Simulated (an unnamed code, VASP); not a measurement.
# GeSO in two plane-wave programs

Aim: how closely do two programs agree when they are given the same cell, functional and k mesh? The cell is taken from a series of runs on this material, whose earlier steps may have relaxed, scaled, displaced or heated it; both programs get it as it stands.

Method: plane waves, with VASP 6.6.1 beside it; LDA, in the unnamed code.

**1. The structure**

The cell holds 3 atoms: 1 Ge, 1 O and 1 S. Cell: a = 3.124 Å, b = 3.124 Å, c = 27.900 Å, α = 90.0°, β = 90.0°, γ = 120.0°. Vacuum lies along c.

Coordinates:

```xyz
3
Lattice="3.1242 0.0000 0.0000 -1.5621 2.7057 0.0000 0.0000 0.0000 27.9000" Properties=species:S:1:pos:R:3
Ge    0.0000    0.0000   14.2081
O     0.0000    1.8038   15.1143
S     1.5621    0.9019   12.7857
```

**2. VASP: single point, LDA**

With cell and atoms fixed, the geometry can't cause a difference; cores, projectors, grids and the points listed under the comparison can.

Lines of VASP's logs that name or quote its potential files are left out.

INCAR reads:

```
SYSTEM = GeSO
PREC = Accurate
ENCUT = 520
EDIFF = 1E-06
NELM = 120
ISMEAR = 0
SIGMA = 0.01
LREAL = .FALSE.
ALGO = Normal
GGA = PW92
NBANDS = 19
LORBIT = 11
LWAVE = .FALSE.
LCHARG = .FALSE.
ISIF = 2
LDIPOL = .TRUE.
IDIPOL = 3
DIPOL = 0.5 0.5 0.503
LVHAR = .TRUE.
LASPH = .TRUE.
GGA_COMPAT = .FALSE.
EFERMI = MIDGAP
NELMDL = -8
```

POSCAR reads:

```
GeSO
1.0
    3.1242280959      0.0000000000      0.0000000000
   -1.5621140479      2.7056608982      0.0000000000
    0.0000000000      0.0000000000     27.9000000000
Ge O S
1 1 1
Direct
    0.0000000000      0.0000000000      0.5092491062
    0.3333333333      0.6666666667      0.5417298871
    0.6666666667      0.3333333333      0.4582701129
```

KPOINTS reads:

```
Automatic mesh
0
Gamma
18 18 1
0 0 0
```

The projector-augmented-wave data sets are Ge_d, O and S (LDA family, release 64).

Run with:

```
$ mpirun -np 1 vasp_std
```

Numbers of over 12 decimals in the logs are rounded to 6 here.

What it wrote:

```text
[banner, memory and clock lines left out]
running    1 mpi-ranks, on    1 nodes
 distrk:  each k-point on    1 cores,    1 groups
 distr:  one band on    1 cores,    1 groups

 POSCAR found type information on POSCAR GeO S
 POSCAR found :  3 types and       3 ions
|                                                                             |
|               ----> ADVICE to this user running VASP <----                  |
|                                                                             |
|     You enforced a specific xc type in the INCAR file but a different       |
|     [... a line on the potential file left out ...]
|     I HOPE YOU KNOW WHAT YOU ARE DOING!                                     |
|                                                                             |

 LDA part: xc-table for (Slater(with rela. corr.)+PW92), standard interpolation
 POSCAR, INCAR and KPOINTS ok, starting setup
 FFT: planning ... GRIDC
 FFT: planning ... GRID_SOFT
 FFT: planning ... GRID
 WAVECAR not read
 entering main loop
       N       E                     dE             d eps       ncg     rms          rms(c)
DAV:   1     0.234964506483E+03    0.23496E+03   -0.11883E+04  1500   0.139E+03
DAV:   2     0.170265144142E+02   -0.21794E+03   -0.20778E+03  1877   0.312E+02
DAV:   3    -0.178755703460E+02   -0.34902E+02   -0.34791E+02  1894   0.137E+02
DAV:   4    -0.190204182228E+02   -0.11448E+01   -0.11436E+01  1943   0.312E+01
DAV:   5    -0.190611251329E+02   -0.40707E-01   -0.40702E-01  2220   0.537E+00
DAV:   6    -0.190616043611E+02   -0.47923E-03   -0.47921E-03  2207   0.484E-01
DAV:   7    -0.190616214690E+02   -0.17108E-04   -0.17107E-04  2181   0.781E-02
DAV:   8    -0.190616223077E+02   -0.83869E-06   -0.83874E-06  2214   0.157E-02    0.112E+01
DAV:   9    -0.176593602279E+02    0.14023E+01   -0.83211E+00  1970   0.354E+01    0.607E+00
DAV:  10    -0.174904916886E+02    0.16887E+00   -0.18026E+00  1980   0.925E+00    0.411E+00
DAV:  11    -0.174616983763E+02    0.28793E-01   -0.46934E-01  1904   0.435E+00    0.665E-01
DAV:  12    -0.174577418617E+02    0.39565E-02   -0.35424E-02  1783   0.125E+00    0.450E-01
DAV:  13    -0.174568576022E+02    0.88426E-03   -0.49708E-03  1918   0.523E-01    0.193E-01
DAV:  14    -0.174569007993E+02   -0.43197E-04   -0.68743E-04  1855   0.189E-01    0.920E-02
[...]
DAV:  19    -0.174574145169E+02   -0.87139E-04   -0.12622E-05  1510   0.149E-02    0.582E-03
DAV:  20    -0.174574307894E+02   -0.16273E-04   -0.58261E-07  1637   0.611E-03    0.123E-03
DAV:  21    -0.174574508165E+02   -0.20027E-04   -0.13498E-06  1524   0.817E-03    0.372E-03
DAV:  22    -0.174574544453E+02   -0.36289E-05   -0.90091E-08  1629   0.230E-03    0.163E-03
DAV:  23    -0.174574593866E+02   -0.49413E-05   -0.13609E-07  1392   0.228E-03    0.430E-04
DAV:  24    -0.174574610675E+02   -0.16810E-05   -0.30717E-08  1587   0.174E-03    0.366E-04
DAV:  25    -0.174574624917E+02   -0.14242E-05   -0.26509E-08  1452   0.818E-04    0.288E-04
DAV:  26    -0.174574630627E+02   -0.57098E-06   -0.91477E-09  1504   0.511E-04
   1 F= -.17457463E+02 E0= -.17457463E+02  d E =0.000000E+00
```

From OUTCAR (step 2):

```text
ion  position               nearest neighbor table
   1  0.000  0.000  0.509-   2 2.02   2 2.02   2 2.02   3 2.30   3 2.30   3 2.30
   2  0.333  0.667  0.542-   1 2.02   1 2.02   1 2.02
   3  0.667  0.333  0.458-   1 2.30   1 2.30   1 2.30

  LATTYP: Found a hexagonal cell.
 ALAT       =     3.1242280959
 C/A-ratio  =     8.9302058440

 Subroutine GETGRP returns: Found  6 space group operations
 (whereof  6 operations were pure point group operations)

The static configuration has the point symmetry C_3v.

 Found     37 irreducible k-points:

   k-points           NKPTS =     37   k-points in BZ     NKDIM =     37   number of bands    NBANDS=     19

   dimension x,y,z NGX =    24 NGY =   24 NGZ =  210
   dimension x,y,z NGXF=    48 NGYF=   48 NGZF=  420

   ENCUT  =  520.0 eV  38.22 Ry    6.18 a.u.   5.81  5.81 51.88*2*pi/ulx,y,z

   NELECT =      26.0000    total number of electrons

 k-points in reciprocal lattice and weights: Automatic mesh
   0.00000000  0.00000000  0.00000000       0.003
   0.05555556  0.00000000  0.00000000       0.019
   0.11111111  0.00000000  0.00000000       0.019
   0.16666667  0.00000000  0.00000000       0.019
   0.22222222  0.00000000  0.00000000       0.019
   0.27777778  0.00000000  0.00000000       0.019
   0.33333333  0.00000000  0.00000000       0.019
   0.38888889  0.00000000  0.00000000       0.019
   0.44444444  0.00000000  0.00000000       0.019
[...]
0.33333333  0.27777778  0.00000000       0.037
   0.33333333  0.33333333  0.00000000       0.006

 dipolmoment           0.000000      0.000000      0.039011 electrons x Angstroem

 average (electrostatic) potential at core
       1 -84.8160       2 -80.8143       3 -95.5698

 E-fermi :  -3.7376

 k-point     1 :       0.0000    0.0000    0.0000
  band No.  band energies     occupation
    ...
      9      -7.6833      2.00000
     10      -7.6833      2.00000
     11      -6.4346      2.00000
     12      -3.9696      2.00000
     13      -3.9696      2.00000
     14      -3.5055      0.00000
     15       1.0911      0.00000
     16       1.4229      0.00000
     17       1.9504      0.00000
     18       2.1368      0.00000
    ...

 k-point     2 :       0.0556    0.0000    0.0000
  band No.  band energies     occupation
    ...
      9      -7.8772      2.00000
     10      -7.7298      2.00000
     11      -6.3844      2.00000
     12      -4.3311      2.00000
     13      -4.0231      2.00000
     14      -3.3178      0.00000
     15       1.2035      0.00000
     16       1.3964      0.00000
     17       1.9980      0.00000
     18       2.1817      0.00000
    ...

 k-point     3 :       0.1111    0.0000    0.0000
  band No.  band energies     occupation
    ...
      9      -8.3174      2.00000
     10      -7.8611      2.00000
     11      -6.2955      2.00000
     12      -5.1419      2.00000
     13      -4.1669      2.00000
     14      -2.8914      0.00000
     15       0.9891      0.00000
     16       1.4802      0.00000
     17       2.1808      0.00000
     18       2.4726      0.00000
    ...

  Total        0.1005606      0.1005606     -0.0045834      0.0000000     -0.0000000     -0.0000000
  in kB        0.6831535      0.6831535     -0.0311368      0.0000000     -0.0000000     -0.0000000
  external PRESSURE =       0.4450567 kB  Pullay stress =       0.0000000 kB

  energy-cutoff  :      520.00
  volume of cell :      235.84
      direct lattice vectors                 reciprocal lattice vectors
     3.124228096  0.000000000  0.000000000     0.320079063  0.184797733  0.000000000
    -1.562114048  2.705660898  0.000000000     0.000000000  0.369595466  0.000000000
     0.000000000  0.000000000 27.900000000     0.000000000  0.000000000  0.035842294

 POSITION                                       TOTAL-FORCE (eV/Angst)
 -----------------------------------------------------------------------------------
      0.00000      0.00000     14.20805        -0.000000      0.000000     -0.049941
     -0.00000      1.80377     15.11426         0.000000     -0.000000      0.044848
      1.56211      0.90189     12.78574        -0.000000     -0.000000      0.005093
 -----------------------------------------------------------------------------------
    total drift:                               -0.000000     -0.000000     -0.001146

  FREE ENERGIE OF THE ION-ELECTRON SYSTEM (eV)
  ---------------------------------------------------
  free  energy   TOTEN  =       -17.4574630627 eV

  energy  without entropy=      -17.4574630627  energy(sigma->0) =      -17.45746306

 vacuum level on the upper side and lower side of the slab         2.537         1.701

 total charge
# of ion       s       p       d       tot
------------------------------------------
    1        0.996   1.104  10.275  12.374
    2        1.566   3.368   0.000   4.934
    3        1.368   2.407   0.000   3.774
--------------------------------------------------
tot          3.930   6.878  10.275  21.083

[... 3 further parts left out ...]
```

The gap is read on the k-mesh alone, so it is an upper bound where the band edges lie off the mesh.

**3. The unnamed code: single point, LDA**

The unnamed code runs on its PAW soft_1 files.

The same cell, functional (in two slightly different forms) and mesh now go to the unnamed code, which takes its cutoff from its data sets.

input.yaml reads:

```yaml
crystal:
  lattice:
    - [3.1242280959, 0.0, 0.0]
    - [-1.5621140479, 2.7056608982, 0.0]
    - [0.0, 0.0, 27.9]
  atoms:
    - { symbol: Ge, position: [0.0, 0.0, 0.5092491062] }
    - { symbol: O, position: [0.3333333333, 0.6666666667, 0.5417298871] }
    - { symbol: S, position: [0.6666666667, 0.3333333333, 0.4582701129] }
  periodic: [true, true, false]
kpoints:
  mp_grid: { grid: [18, 18, 1] }
hamiltonian:
  xc: lda
  pseudopotentials: { kind: paw, paw: { folder: soft_1 }, xc_functional: pbe }
scf:
  occupations: { method: fixed }
  n_extra_bands: 22
output:
  optics: { e_range: [0, 12], de: 0.05, sigma: 0.1 }
```

Run with:

```
$ dft run input.yaml --threads 4 --pin off --max-ram 17510MiB --backend cpu --events-out ev --progress --plain --runs-dir out
```

What it wrote:

```text
scf.n_extra_bands = 22 over 13 filled bands (N_el = 26.0): the run solves 35 bands
Engine: dft, aarch64-unknown-linux-gnu
Pseudopotentials: kind: paw
Pseudopotential: Ge, paw, valence charge 14, recommended cutoff 420 eV (normal), soft_1/Ge.paw
Pseudopotential: O, paw, valence charge 6, recommended cutoff 420 eV (normal), soft_1/O.paw
Pseudopotential: S, paw, valence charge 6, recommended cutoff 420 eV (normal), soft_1/S.paw
Functional definition: SPW92
  exchange = slater_x
  correlation = pw_c
Crystal: 3 atoms, lattice volume = 235.842 Å³
Basis set: ecut = 420 eV, 4569 PW (Γ)
Bands: 35, of which v1, the nominal top of the filled ones, is band 13 counted from 1 (12 counted from 0)
Symmetry: 6 space group operations
Space group: P3m1 (ITA 156), of the structure as read, at distance tolerance 6.2e-5 Å
k-points: 37 of 324 (time reversal used)
Non-local potential: Ge, projectors of the file, l = 0: 2, l = 1: 2, l = 2: 3, l = 3: 1
Non-local potential: O, projectors of the file, l = 0: 2, l = 1: 2, l = 2: 1
Non-local potential: S, projectors of the file, l = 0: 2, l = 1: 2, l = 2: 1
PAW form: soft (Blöchl's): semilocal exchange-correlation on the pseudo side does not see the compensation charge
PAW frozen core: Ge, regenerated for the run's functional, and the local potential with it (the file was generated under x = pbe(κ = 0.804, μ = 0.219515), c = pbe(β = 0.066725))
PAW frozen core: O, regenerated for the run's functional, and the local potential with it (the file was generated under x = pbe(κ = 0.804, μ = 0.219515), c = pbe(β = 0.066725))
PAW frozen core: S, regenerated for the run's functional, and the local potential with it (the file was generated under x = pbe(κ = 0.804, μ = 0.219515), c = pbe(β = 0.066725))
PAW one-centre angular grid: Ge, 590 points (default); XC on 64 Gauss nodes
PAW one-centre angular grid: O, 110 points (default); XC on 64 Gauss nodes
PAW one-centre angular grid: S, 110 points (default); XC on 64 Gauss nodes
Initial density: superposition of atomic densities (neutral atoms: chi_scale 0, normalization atom)
Initial wavefunctions: pseudopotential atomic-orbital guess
Functional: x = slater, c = lda
SCF iter   1: F=—  HF=-5641.168217 eV  |F-HF|=—  |Δ(HF+E_count)|=         —  Δρ=4.60e-2  dr2=5.14e0  ethr=3.10e-3  ⟨swp⟩=7.5  Hψ=5863  notcnv=0  defer=738
preconditioner: auto → none  [insulator: Δε(μ)=1.008 eV  Ē_g=25.525 eV  n_scr=16 (ndim 8)  ℏωp=12.3 eV  f_vac=0.783  ε∞_Penn≈1.2]
SCF iter   2: F=—  HF=-5641.438745 eV  |F-HF|=—  |Δ(HF+E_count)|=   2.71e-1  Δρ=5.45e-2  dr2=1.29e1  ethr=3.10e-3  ⟨swp⟩=5.9  Hψ=3092  notcnv=0  defer=734  recentre
SCF iter   3: F=—  HF=-5640.269467 eV  |F-HF|=—  |Δ(HF+E_count)|=    1.17e0  Δρ=2.27e-2  dr2=2.90e0  ethr=3.10e-3  ⟨swp⟩=5.3  Hψ=2758  notcnv=0  defer=732
SCF iter   4: F=—  HF=-5639.852258 eV  |F-HF|=—  |Δ(HF+E_count)|=   4.17e-1  Δρ=9.36e-3  dr2=9.11e-2  ethr=3.10e-3  ⟨swp⟩=3.5  Hψ=1726  notcnv=0  defer=718
SCF iter   5: F=—  HF=-5639.843461 eV  |F-HF|=—  |Δ(HF+E_count)|=   8.80e-3  Δρ=4.07e-3  dr2=3.34e-2  ethr=3.50e-4  ⟨swp⟩=3.8  Hψ=2240  notcnv=0  defer=735
SCF iter   6: F=—  HF=-5639.837740 eV  |F-HF|=—  |Δ(HF+E_count)|=   5.72e-3  Δρ=6.20e-4  dr2=5.36e-4  ethr=1.28e-4  ⟨swp⟩=2.8  Hψ=1102  notcnv=0  defer=737
SCF iter   7: F=—  HF=-5639.837867 eV  |F-HF|=—  |Δ(HF+E_count)|=   1.27e-4  Δρ=1.44e-4  dr2=4.02e-5  ethr=2.06e-6  ⟨swp⟩=3.4  Hψ=1547  notcnv=0  defer=740
SCF iter   8: F=—  HF=-5639.837863 eV  |F-HF|=—  |Δ(HF+E_count)|=   3.72e-6  Δρ=7.97e-5  dr2=2.05e-5  ethr=1.55e-7  ⟨swp⟩=3.0  Hψ=1413  notcnv=0  defer=733
SCF iter   9: F=—  HF=-5639.837853 eV  |F-HF|=—  |Δ(HF+E_count)|=   1.04e-5  Δρ=2.23e-5  dr2=2.10e-6  ethr=7.88e-8  ⟨swp⟩=2.2  Hψ=1225  notcnv=0  defer=723
SCF iter  10: F=—  HF=-5639.837857 eV  |F-HF|=—  |Δ(HF+E_count)|=   4.03e-6  Δρ=4.21e-6  dr2=3.66e-8  ethr=8.08e-9  ⟨swp⟩=2.8  Hψ=1691  notcnv=0  defer=724
SCF iter  11: F=—  HF=-5639.837857 eV  |F-HF|=—  |Δ(HF+E_count)|=   1.18e-8  Δρ=1.36e-6  dr2=5.95e-9  ethr=1.41e-10  ⟨swp⟩=3.2  Hψ=1613  notcnv=0  defer=724
SCF iter  12: F=—  HF=-5639.837857 eV  |F-HF|=—  |Δ(HF+E_count)|=   2.26e-9  Δρ=2.80e-7  dr2=3.64e-10  ethr=2.29e-11  ⟨swp⟩=3.4  Hψ=1434  notcnv=0  defer=724
SCF iter  13: F=—  HF=-5639.837857 eV  |F-HF|=—  |Δ(HF+E_count)|=  3.64e-12  Δρ=2.64e-7  dr2=9.84e-10  ethr=1.40e-12  ⟨swp⟩=3.2  Hψ=1460  notcnv=0  defer=723
SCF iter  14: F=—  HF=-5639.837857 eV  |F-HF|=—  |Δ(HF+E_count)|=  1.01e-10  Δρ=6.66e-8  dr2=1.73e-11  ethr=1.40e-12  ⟨swp⟩=2.4  Hψ=920  notcnv=0  defer=723
SCF iter  15: F=-5639.837857 eV  HF=-5639.837857 eV  |F-HF|=7.28e-12  |Δ(HF+E_count)|=  2.27e-11  Δρ=1.55e-8  dr2=4.45e-13  ethr=1.00e-12  ⟨swp⟩=24.0  Hψ=15746  notcnv=0
SCF 1 converged in 15 iterations: F = -5639.837857 eV  dr2 = 4.45e-13
  greatest PAW one-centre occupation: 0.999 electrons in one spin orbital (limit 2), on the Ge atom at site 0 (counted from 0), in its partial waves of l = 2
Optics k sum: 0 of 37 k-points
Optics k sum: 2 of 37 k-points
[...]
Optics k sum: 37 of 37 k-points
NSCF: frozen V_eff on 1 k-points
NSCF: frozen V_eff on 1 k-points
[...]
SCF converged after 15 iterations
Free energy (F): -5639.837857 eV
Harris-Foulkes:  -5639.837857 eV  (|F-HF|=7.28e-12)
Internal energy: -5639.837857 eV  (E = F + TS)
E sigma→0 (E₀):  -5639.837857 eV
Fermi energy:    -6.090191 eV
--- Per-component energies (eV) ---
  E_band       = -530.428350
  E_kinetic    = 368.475872
  E_local      = -45205.144125  (includes V_loc(G=0)·N_el)
  E_nonlocal   = 317.067958
  E_hartree    = 22294.336583
  E_xc         = -229.192015
  E_vxc        = -238.339521  (∫ρ·V_xc dr)
  E_paw        = -2669.528104  (= ΣΔE_a)
  E_vpaw       = -361.162509  (= ΣTr[D̂ρ^β])
  E_aug_tail   = 0.000781  (compensation charges beyond the density's cutoff)
  E_ewald      = 19481.986748
  E_core_change = 2.158446  (= ΣΔE_core)
  E_smearing   = -0.000000  (= −TS)
  E_closure    = -0.000000  (closes the sum)
  Σ components = -5639.837857   (vs F -5639.837857, Δ=0.00e0)
--- Band table (eV; the first three rows and the last of 37) ---
  k-point 0: bands = [... 9 lower, -9.7956, -8.5531, -6.0902, -6.0902, -5.6233, -1.0473 (-1.0477°), -0.7152 (-0.7198°), 0.0007, ... 18 higher]
  k-point 1: bands = [... 9 lower, -9.8421, -8.5036, -6.4540, -6.1436, -5.4345, -0.9320 (-0.9325°), -0.7345 (-0.7373°), 0.0367, ... 18 higher]
  k-point 2: bands = [... 9 lower, -9.9733, -8.4157, -7.2662, -6.2873, -5.0083, -1.1499 (-1.1499°), -0.6346 (-0.6369°), 0.3029, ... 18 higher]
  k-point 36: bands = [... 9 lower, -11.8622, -11.4361, -8.4860, -7.8373, -3.7772, -0.6174, 0.6889, 1.5580, ... 18 higher]
  ° read free of the cell's end (the report's vacuum.weakly_bound_levels)
  °? not known for the slab's own: over its row's bound_up_to_ev there, or no deeper under its free states than its continued_xc_part_ev in size
```

It took 25 s on 4 threads of Arm Neoverse V1, shared host; peak memory 0.92 GiB.

**4. Side by side**

Known differences besides the potentials themselves: fixed occupations in the unnamed code, narrow Gaussian smearing in VASP; the unnamed code cuts the interaction across the vacuum, VASP repeats the sheet with a dipole correction (LDIPOL); the cutoff is 420 eV in the unnamed code and 520 eV in VASP; VASP's log shows a relativistic correction to its local exchange, the unnamed code's none. Total energies have different zeros and are not compared.

Compared:

| quantity | unnamed code | VASP | difference |
| --- | --- | --- | --- |
| gap on the k mesh (eV) | 0.467 | 0.464 | +0.003 |

A gap on the mesh is an upper bound, since the band edges may lie between its points. Where the cell holds vacuum, a pressure given here is an average over it and none of the material.

**5. Outcome**

```
difference in gap on the k mesh (single point, LDA) : 0.0028 eV
```

The difference in gap on the k mesh is 0.0028 eV (single point, LDA), within the 0.08 eV picked in this series as the mark of a large difference. How closely two codes agree says nothing of how well the functional describes the real material.

[Lines on the potential files, build, host, timing and source positions are cut from VASP's logs without a mark.]

[Logs are printed without paths, hosts, clocks, repeated set-up lines and the standing remarks that a program may print on its own settings, such as how far it seeks lower states.]

[Hosts, paths, dates, database ids (printed as entryN), source tags and the programs' standing remarks are cut or masked in the printed files.]

[VASP runs that did not converge can be left out without a line of their own.]
